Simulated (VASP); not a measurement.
Calculation: exact exchange on PBE orbitals, VASP's PBE PAW potentials (set 64) (plane waves; VASP 6.6.1).

Input for VASP

### INCAR
```
AEXX=1.0
AGGAC=0.0
ALDAC=0.0
ALGO=Eigenval
EDIFF=1E-8
ENCUT=500
GGA=PE
ISMEAR=0
ISYM=3
LASPH=T
LCHARG=F
LHFCALC=T
LREAL=F
LWAVE=F
NELM=1
PREC=Normal
PRECFOCK=Normal
SIGMA=0.01
SYSTEM=BN
```

KPOINTS:
```
K-points
0
G
  4 4 4
0 0 0
```

POSCAR:
```
BN
1
    0.0000000000     1.8544690000     1.8544690000
    1.8544690000     0.0000000000     1.8544690000
    1.8544690000     1.8544690000     0.0000000000
B N
1 1
Direct
  0.0000000000   0.0000000000   0.0000000000
  0.2500000000   0.2500000000   0.2500000000
```

POTCAR, in this order: B_GW N_GW_new (PBE.64 set). Program: vasp_std. Read from the step before: WAVECAR.

What VASP printed:

File OSZICAR:
```
       N       E                     dE             d eps       ncg     rms          rms(c)
EIG:   1    -0.294711941395E+02   -0.29471E+02    0.00000E+00     0   0.000E+00
   1 F= -.29471194E+02 E0= -.29471194E+02  d E =-.198787E-11
```

**OUTCAR**
```
------------------------ aborting loop because EDIFF is reached ----------------------------------------
  volume of cell :       12.76
      direct lattice vectors                 reciprocal lattice vectors
     0.000000000  1.854469000  1.854469000    -0.269618958  0.269618958  0.269618958
     1.854469000  0.000000000  1.854469000     0.269618958 -0.269618958  0.269618958
     1.854469000  1.854469000  0.000000000     0.269618958  0.269618958 -0.269618958
  FREE ENERGIE OF THE ION-ELECTRON SYSTEM (eV)
  ---------------------------------------------------
  free  energy   TOTEN  =       -29.4711941395 eV

  energy  without entropy=      -29.4711941395  energy(sigma->0) =      -29.47119414

  exchange ACFDT corr.  =        -0.00000000  see jH, gK, PRB 81, 115126
```
(Selected blocks of OUTCAR.)

The energy is the Hartree–Fock energy evaluated on fixed PBE orbitals; it holds no correlation energy.

The compound is BN in the zinc blende structure. This cell is one point of a volume scan, at 1.08 of the reference volume. The k-mesh is coarse (spacing up to 0.73 per Å, 2π included), so the numbers may not be converged in it.
